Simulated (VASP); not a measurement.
# BAs3 in VASP: further runs

Runs on BAs3. Level: PBE. Tasks: single point.

Program: VASP 6.6.1. These are calculated values, not measurements. Logs are shortened: lines on timing, memory, paths and dates and some standing lists are left out, and cuts for length are marked.

## Step 1: The cell of the first run

The cell holds a disordered packing, 20 atoms: a = 7.116 Å, b = 7.459 Å, c = 7.561 Å, α = 89.01°, β = 91.18°, γ = 88.09°.

## Step 2: Single point, PBE

INCAR reads:

```
ALGO = Normal
EDIFF = 1E-6
ENCUT = 520
GGA = PE
ISIF = 2
ISMEAR = -1
ISYM = 0
LASPH = True
LCHARG = False
LREAL = Auto
LWAVE = False
NBANDS = 61
NELM = 60
PREC = Accurate
SIGMA = 0.2482
```

KPOINTS reads:

```
Automatic mesh
0
Gamma
  1 1 1
  0.25 0.25 0.25
```

POSCAR reads:

```
BAs3
1.0
    7.1150020000      0.1216840000     -0.0762260000
    0.1216840000      7.4579790000      0.0655730000
   -0.0762260000      0.0655730000      7.5605040000
B As
5 15
Direct
    0.9121049572      0.3698229878      0.9242271031
    0.1373102434      0.5368179271      0.5052188120
    1.0077428591      0.4907470670      0.0829838130
    0.3979112941      0.4705462475      0.4018655446
    0.0286367755      0.6131965505      0.2495595174
    0.6852657182      0.4318118508      0.1931040399
    0.9452822164      0.3232335112      0.4099940548
    0.6896566113      0.9130030344      0.1857375404
    0.7560653153      0.6795197775      0.8492629174
    0.1475405805      0.2869064554      0.7835443393
    0.6016969184      0.3801638630      0.6007351447
    0.0309040240     -0.0802647271      0.8648395516
    0.3853046705      0.7404122630      0.0250023253
    0.9599185255      0.8985643240      0.3553660168
    0.3002869920      0.3815523508      0.1740267770
    0.2100003410      0.7647469662      0.6487198120
    0.3225366896      1.0010960642      0.2143568484
    0.8127418493      0.6718529996      0.5217201979
    0.6262892415      0.9622424179      0.6428083897
    0.7321193976      0.1955256881      0.9499688549
```

Potentials or basis: VASP PAW PBE potentials, release 64 (B, As).

Started as:

```bash
cat potpaw_PBE.64/B/POTCAR potpaw_PBE.64/As/POTCAR > POTCAR
mpirun -np 1 vasp_std > vasp.out
```

OUTCAR:

```text
EDIFF = 1E-6
   ENCUT = 520
   GGA = PE
   ISIF = 2
   ISMEAR = -1
   ISYM = 0
   LASPH = True
   LREAL = Auto
   NELM = 60
   PREC = Accurate

 ion  position               nearest neighbor table
   1  0.912  0.370  0.924-   3 1.66  20 1.87  10 2.09
   2  0.137  0.537  0.505-   4 2.08  16 2.11   5 2.13   7 2.25  18 2.50
   3  0.008  0.491  0.083-   5 1.58   1 1.66  15 2.30   6 2.51
   4  0.398  0.471  0.402-  15 1.98   2 2.08  11 2.15
   5  0.029  0.613  0.250-   3 1.58   2 2.13  14 2.33
   6  0.685  0.432  0.193-   3 2.51   7 2.55  20 2.59  15 2.78
   7  0.945  0.323  0.410-   2 2.25   6 2.55  18 2.88  11 2.89
   8  0.690  0.913  0.186-  14 2.29  17 2.69  20 2.76  13 2.82
   9  0.756  0.680  0.849-  18 2.52  12 2.70  19 2.73
  10  0.148  0.287  0.784-   1 2.09
  11  0.602  0.380  0.601-   4 2.15  18 2.75   7 2.89
  12  0.031  0.920  0.865-  16 2.38   9 2.70
  13  0.385  0.740  0.025-  17 2.47   8 2.82
  14  0.960  0.899  0.355-   8 2.29   5 2.33  18 2.37
  15  0.300  0.382  0.174-   4 1.98   3 2.30   6 2.78  17 2.85
  16  0.210  0.765  0.649-   2 2.11  12 2.38
  17  0.323  0.001  0.214-  13 2.47   8 2.69  15 2.85
  18  0.813  0.672  0.522-  14 2.37   2 2.50   9 2.52  19 2.69  11 2.75   7 2.88
  19  0.626  0.962  0.643-  18 2.69   9 2.73
  20  0.732  0.196  0.950-   1 1.87   6 2.59   8 2.76

IMPORTANT INFORMATION: All symmetrisations will be switched off!
NOSYMM: (Re-)initialisation of all symmetry stuff for point group C_1.

----------------------------------------------------------------------------------------

                                     Primitive cell

  volume of cell :     401.0000

  direct lattice vectors                    reciprocal lattice vectors
     7.115002000  0.121684000 -0.076226000     0.140602950 -0.002306710  0.001437584
     0.121684000  7.457979000  0.065573000    -0.002306710  0.134132652 -0.001186602
    -0.076226000  0.065573000  7.560504000     0.001437584 -0.001186602  0.132291100

  length of vectors
     7.116450721  7.459259855  7.561172591     0.140629219  0.134157732  0.132304232

  position of ions in fractional coordinates (direct lattice)
     0.912104957  0.369822988  0.924227103
     0.137310243  0.536817927  0.505218812
     0.007742859  0.490747067  0.082983813
     0.397911294  0.470546248  0.401865545
     0.028636775  0.613196550  0.249559517
     0.685265718  0.431811851  0.193104040
     0.945282216  0.323233511  0.409994055
     0.689656611  0.913003034  0.185737540
     0.756065315  0.679519777  0.849262917
     0.147540580  0.286906455  0.783544339
     0.601696918  0.380163863  0.600735145
     0.030904024  0.919735273  0.864839552
     0.385304670  0.740412263  0.025002325
     0.959918526  0.898564324  0.355366017
     0.300286992  0.381552351  0.174026777
     0.210000341  0.764746966  0.648719812
     0.322536690  0.001096064  0.214356848
     0.812741849  0.671853000  0.521720198
     0.626289241  0.962242418  0.642808390
     0.732119398  0.195525688  0.949968855

  ion indices of the primitive-cell ions
   primitive index   ion index
                 1           1
                 2           2
                 3           3
                 4           4
                 5           5
                 6           6
                 7           7
                 8           8
                 9           9
                10          10
                11          11
                12          12
                13          13
                14          14
                15          15
                16          16
                17          17
                18          18
                19          19
                20          20

----------------------------------------------------------------------------------------

 KPOINTS: Automatic mesh

Automatic generation of k-mesh.
 Grid dimensions read from file:
 generate k-points for:    1    1    1

 Generating k-lattice:

  Cartesian coordinates                     Fractional coordinates (reciprocal lattice)
     0.140602950 -0.002306710  0.001437584     1.000000000 -0.000000000  0.000000000
    -0.002306710  0.134132652 -0.001186602    -0.000000000  1.000000000 -0.000000000
     0.001437584 -0.001186602  0.132291100     0.000000000  0.000000000  1.000000000

  Length of vectors
     0.140629219  0.134157732  0.132304232

  Shift w.r.t. Gamma in fractional coordinates (k-lattice)
     0.250000000  0.250000000  0.250000000

 Subroutine IBZKPT returns following result:
 ===========================================

 Found      1 irreducible k-points:

 Following reciprocal coordinates:
            Coordinates               Weight
  0.250000  0.250000  0.250000      2.000000
   k-points           NKPTS =      1   k-points in BZ     NKDIM =      1   number of bands    NBANDS=     61
   number of dos      NEDOS =    301   number of ions     NIONS =     20
   total plane-waves  NPLWV = 169344
[... 57 lines left out ...]
  ext. energy  EPLUGINS =         0.00000000
  ---------------------------------------------------
  free energy    TOTEN  =       -89.42446590 eV

  energy without entropy =      -87.22338714  energy(sigma->0) =      -88.32392652

 E-fermi :   4.2251     XC(G=0):  -9.6618

 val. band max:        4.0936248390   @ k =   0.2500   0.2500   0.2500
 cond. band min:       4.3410079629   @ k =   0.2500   0.2500   0.2500
 fundamental gap:      0.2473831239
 Fermi energy:         4.2250866078

 k-point     1 :       0.2500    0.2500    0.2500
  band No.  band energies     occupation
      1     -10.3482      2.00000
      2      -9.3538      2.00000
      3      -8.9375      2.00000
      4      -8.4873      2.00000
      5      -7.9580      2.00000
      6      -7.7919      2.00000
      7      -7.5167      2.00000
      8      -6.7753      2.00000
      9      -6.5767      2.00000
     10      -6.0861      2.00000
     11      -5.7719      2.00000
     12      -5.4149      2.00000
     13      -5.1990      2.00000
     14      -4.8416      2.00000
     15      -4.5967      2.00000
     16      -4.1315      2.00000
     17      -3.0097      2.00000
     18      -2.2596      2.00000
     19      -1.6613      2.00000
     20      -1.1911      2.00000
     21      -0.9235      2.00000
     22      -0.6553      2.00000
     23      -0.3182      2.00000
     24      -0.2706      2.00000
     25      -0.0781      2.00000
     26       0.1491      2.00000
     27       0.3184      2.00000
     28       0.5388      2.00000
     29       0.7568      2.00000
     30       0.9131      2.00000
     31       1.0983      1.99999
     32       1.3443      1.99998
     33       1.6046      1.99995
     34       1.8548      1.99986
     35       2.1103      1.99960
     36       2.2336      1.99934
     37       2.4043      1.99870
     38       2.7337      1.99510
     39       2.8148      1.99321
     40       3.2168      1.96616
     41       3.4166      1.92588
     42       3.5399      1.88102
     43       3.7351      1.75609
     44       4.0378      1.36029
     45       4.0936      1.25881
     46       4.3410      0.77063
     47       4.5105      0.48103
     48       4.6390      0.31742
     49       4.8220      0.16559
     50       5.0004      0.08428
     51       5.2825      0.02784
     52       5.5341      0.01019
     53       5.7206      0.00482
     54       5.9162      0.00220
     55       6.0808      0.00113
     56       6.2439      0.00059
     57       6.5560      0.00017
 [bands above 57 left out]

------------------------ aborting loop because EDIFF is reached ----------------------------------------

  FORCE on cell =-STRESS in cart. coord.  units (eV):
  Direction    XX          YY          ZZ          XY          YZ          ZX
  --------------------------------------------------------------------------------------
  -------------------------------------------------------------------------------------
  Total        1.1927631     -3.0097219      6.9339444      4.1802688     -0.3571139     -2.0203046
  in kB        4.7656310    -12.0252079     27.7042618     16.7020752     -1.4268323     -8.0720360
  external PRESSURE =       6.8148950 kB  Pullay stress =       0.0000000 kB

 VOLUME and BASIS-vectors are now :
 -----------------------------------------------------------------------------
  energy-cutoff  :      520.00
  volume of cell :      401.00
      direct lattice vectors                 reciprocal lattice vectors
     7.115002000  0.121684000 -0.076226000     0.140602950 -0.002306710  0.001437584
     0.121684000  7.457979000  0.065573000    -0.002306710  0.134132652 -0.001186602
    -0.076226000  0.065573000  7.560504000     0.001437584 -0.001186602  0.132291100

 POSITION                                       TOTAL-FORCE (eV/Angst)
 -----------------------------------------------------------------------------------
      6.46418      2.92973      6.94235         3.471838      1.882988     -0.384213
      1.00377      4.05341      3.84444         1.080211     -0.619989     -1.256699
      0.10848      3.66636      0.65899        -0.366315     -0.512950     -0.976593
      2.85776      3.58409      3.03883        -1.041202     -0.261126      1.834920
      0.25934      4.59306      1.92482         0.282266      1.334685      1.926105
      4.91349      3.31649      1.43604        -0.320143      0.326179     -0.482284
      6.73377      2.55258      3.04890         0.445479     -0.219788      1.363571
      5.00385      6.90526      1.41157        -2.616036      0.548490     -1.527078
      5.39736      5.21553      6.40778         0.039910      0.060586      0.207909
      1.02494      2.20908      5.93156        -0.545535      0.289066     -0.302019
      4.28154      2.94786      4.52092        -0.592147     -0.053912     -0.417266
      0.26588      6.91984      6.59658        -0.362831      0.425907      0.287848
      2.82963      5.57050      0.20821        -0.128829      0.313539     -0.436100
      6.91207      6.84158      2.67250         3.023346      0.095767      0.288970
      2.16971      2.89356      1.31786        -0.014642     -0.559225     -1.099797
      1.53776      5.77156      4.93879         1.201083     -0.259389     -0.698858
      2.27864      0.06148      1.59613         0.460894     -0.301361      0.144219
      5.82464      5.14377      3.92657        -1.418275     -0.497285      0.902259
      4.52414      7.29474      4.87531        -0.089959      0.032781      0.424343
      5.16041      1.60961      7.13926        -2.509112     -2.024962      0.200761
 -----------------------------------------------------------------------------------
    total drift:                               -0.011910      0.021914      0.000374

  FREE ENERGIE OF THE ION-ELECTRON SYSTEM (eV)
  ---------------------------------------------------
  free  energy   TOTEN  =       -89.4244658983 eV

  energy  without entropy=      -87.2233871440  energy(sigma->0) =      -88.32392652
```

Wall time 2.4 min (1 thread of Intel Xeon 8259CL, shared host); peak memory 0.38 GiB.

Results:

```
Free energy   : -89.4245 eV
Pressure      : 0.7 GPa
Largest force : 3.968 eV/Å
```

Forces on the atoms (eV/Å):
```
B    3.472  1.883 -0.384
B    1.080 -0.620 -1.257
B   -0.366 -0.513 -0.977
B   -1.041 -0.261  1.835
B    0.282  1.335  1.926
As  -0.320  0.326 -0.482
As   0.445 -0.220  1.364
As  -2.616  0.548 -1.527
As   0.040  0.061  0.208
As  -0.546  0.289 -0.302
As  -0.592 -0.054 -0.417
As  -0.363  0.426  0.288
As  -0.129  0.314 -0.436
As   3.023  0.096  0.289
As  -0.015 -0.559 -1.100
As   1.201 -0.259 -0.699
As   0.461 -0.301  0.144
As  -1.418 -0.497  0.902
As  -0.090  0.033  0.424
As  -2.509 -2.025  0.201
```

Caveat: the k points lie up to 0.88 Å⁻¹ apart; the atoms stand as in a frame of molecular dynamics.

## Step 3: Single point, PBE

INCAR reads:

```
SYSTEM = BAs3
ALGO = Normal ; EDIFF = 1E-7
ENCUT = 520 ; GGA = PE
ISIF = 2 ; ISMEAR = -1
ISYM = 0 ; LASPH = .TRUE.
LCHARG = .FALSE. ; LREAL = Auto
LWAVE = .FALSE. ; NBANDS = 61
NELM = 80 ; PREC = Accurate
SIGMA = 0.05
```

KPOINTS is that of step 2.

POSCAR reads:

```
BAs3
1.0
    7.1150020000      0.1216840000     -0.0762260000
    0.1216840000      7.4579790000      0.0655730000
   -0.0762260000      0.0655730000      7.5605040000
B As
5 15
Direct
    0.0178347798      0.4656235302      0.9331780186
    0.1709837693      0.5389095722      0.4549698660
    0.0292076930      0.5204566562      0.1482176957
    0.3104375987      0.3780344931      0.4999984870
    0.1303918918      0.6680551208      0.2804711001
    0.6513853414      0.4517815812      0.2074829701
    0.9691472535      0.3040745174      0.4667915182
    0.6526709596      0.9610964423      0.1091654101
    0.7323071604      0.6646647190      0.8906931054
    0.1859628533      0.3496551170      0.7639848176
    0.6445141605      0.3793564927      0.5573053322
    0.9741277708      0.9169140919      0.8806550536
    0.3859093597      0.7148035233      0.0388321355
    0.0215959133      0.9232879595      0.3283044898
    0.3013719809      0.3232162637      0.1373087192
    0.2576715400      0.7778324951      0.6808607549
    0.3646769127      0.0068841957      0.2714908219
    0.7974213400      0.6828903375      0.5045031483
    0.6188572379      0.9352158038      0.6709034353
    0.6953584804      0.2199980861      0.9280327689
```

Potentials or basis: VASP PAW PBE potentials, release 64 (B, As).

Started as:

```bash
cat potpaw_PBE.64/B/POTCAR potpaw_PBE.64/As/POTCAR > POTCAR
mpirun -np 1 vasp_std > vasp.out
```

It took 2.7 min on 1 thread of Intel Xeon 8259CL, shared host; peak memory 0.38 GiB.

The run converged. Its results:

```yaml
Free_energy: -89.9065 eV
Pressure: -1.0 GPa
Largest_force: 2.357 eV/Å
```

Forces in eV/Å, atoms in the order of the input:
```
B   -0.586  0.334  0.920
B   -0.205  1.353 -0.143
B    0.555 -0.403 -1.088
B    1.444 -1.243  1.387
B   -0.856 -0.498 -0.839
As   0.151 -0.187  0.457
As   1.134 -0.320 -0.054
As   0.654 -0.605  0.866
As   1.091  0.553 -0.763
As  -0.194 -0.730  0.065
As  -1.797 -0.176 -0.360
As   0.771 -0.127 -0.802
As  -1.052  0.538  0.284
As   0.050  0.003 -0.979
As   0.336  0.024 -0.418
As   0.065  0.579  1.067
As  -1.005  0.597  0.898
As  -0.375  0.422  0.036
As  -0.596 -0.457  0.049
As   0.417  0.343 -0.582
```

Stress tensor (GPa, compression positive):
```
-2.04 -0.72 -1.11
-0.72 -0.44 -0.44
-1.11 -0.44 -0.41
```

Levels at points of the mesh, in eV from the Fermi level:
```
           k point  band 43  band 44  band 45  band 46  band 47  band 48
(0.25, 0.25, 0.25)    -0.50    -0.33    -0.12     0.12     0.41     0.62
```

Caveat: the k points lie up to 0.88 Å⁻¹ apart; the atoms stand as in a frame of molecular dynamics.

## Step 4: Single point, PBE

INCAR reads:

```
SYSTEM = BAs3
  PREC = Accurate
  ENCUT = 520
  EDIFF = 1E-7
  ISMEAR = -1
  SIGMA = 0.05
  LREAL = Auto
  LASPH = .True.
  NELM = 60
  ALGO = Normal
  ISIF = 2
  LWAVE = .False.
  LCHARG = .False.
  GGA = PE
  ISYM = 0
  NBANDS = 61
```

KPOINTS is that of step 3.

POSCAR reads:

```
BAs3
1.0
    7.1150020000      0.1216840000     -0.0762260000
    0.1216840000      7.4579790000      0.0655730000
   -0.0762260000      0.0655730000      7.5605040000
B As
5 15
Direct
   -0.0060982510      0.4595116003      0.9320329175
    0.2082047668      0.5351434055      0.4382982481
    0.0412767225      0.5157516978      0.1296105357
    0.3140985678      0.3654791016      0.5329139322
    0.0887995748      0.6673960522      0.2767110070
    0.6571450763      0.4495336449      0.2077451809
    0.9831717353      0.2995615445      0.4748604193
    0.6470518439      0.9593016763      0.1134367345
    0.7400102405      0.6707993258      0.8844998556
    0.1821541843      0.3418142796      0.7594746458
    0.6421373656      0.3760848364      0.5513754839
    0.9782484492      0.9203199231      0.8754084156
    0.3771328684      0.7162940696      0.0453210234
    0.0247545332      0.9138176482      0.3258801496
    0.2974878087      0.3199174539      0.1243170242
    0.2599462180      0.7861497519      0.6853791047
    0.3637307862      0.0044822233      0.2846362928
    0.8006212735      0.6802433544      0.5049418081
    0.6181844621      0.9248905109      0.6685653342
    0.6898627704      0.2235047800      0.9285801053
```

Started as:

```bash
cat potpaw_PBE.64/B/POTCAR potpaw_PBE.64/As/POTCAR > POTCAR
mpirun -np 1 vasp_std > vasp.out
```

It took 2.7 min on 1 thread of Intel Xeon 8259CL, shared host; peak memory 0.38 GiB.

Results (log left out):

| Item | Value |
| --- | --- |
| Free energy | -90.6941 eV |
| Pressure | -1.0 GPa |
| Largest force | 3.475 eV/Å |

Forces on the atoms (eV/Å):
```
B   -0.211 -0.319 -1.286
B   -1.052  1.082 -0.717
B    0.451 -0.251  0.388
B    1.126  0.338  0.033
B    1.609 -3.033  0.541
As  -0.485 -0.246  0.385
As   0.674 -0.065 -0.189
As   0.620 -0.520  0.367
As   1.021 -0.016 -0.173
As  -1.119 -0.373  1.655
As  -1.422 -0.467 -0.521
As   0.803 -0.008 -0.583
As  -0.577  0.390 -0.065
As  -0.838  1.812 -0.442
As   0.594  0.235 -0.449
As   0.035  0.268  0.767
As  -0.664  0.753  0.683
As  -0.458  0.062  0.063
As  -0.713  0.195 -0.099
As   0.605  0.164 -0.359
```

Stress tensor (GPa, compression positive):
```
-2.87  0.19 -1.72
 0.19 -0.81  1.04
-1.72  1.04  0.77
```

Levels at points of the mesh, in eV from the Fermi level:
```
           k point  band 42  band 43  band 44  band 45  band 46  band 47  band 48  band 49
(0.25, 0.25, 0.25)    -0.72    -0.45    -0.39    -0.11     0.11     0.43     0.65     0.82
```

Caveat: the k points lie up to 0.88 Å⁻¹ apart; the atoms stand as in a frame of molecular dynamics.

## Step 5: Summary

| cell | smearing | pressure (GPa) | largest force (eV/Å) |
| --- | --- | --- | --- |
| as given, atomic positions A | fermi-dirac 0.2482 eV | 0.7 | 3.97 |
| as given, atomic positions B | fermi-dirac 0.05 eV | -1.0 | 2.36 |
| as given, atomic positions C | fermi-dirac 0.05 eV | -1.0 | 3.48 |

Alike in all rows: task single point; level PBE; potentials or basis VASP PAW PBE potentials, release 64 (B, As); no spin polarisation; k mesh 1 × 1 × 1, shifted; cutoff (eV) 520.

Caveats: all runs use coarse meshes; the atoms stand as in a frame of molecular dynamics.

Total energies depend on the potentials used, so only differences within one code and one set of settings carry meaning.
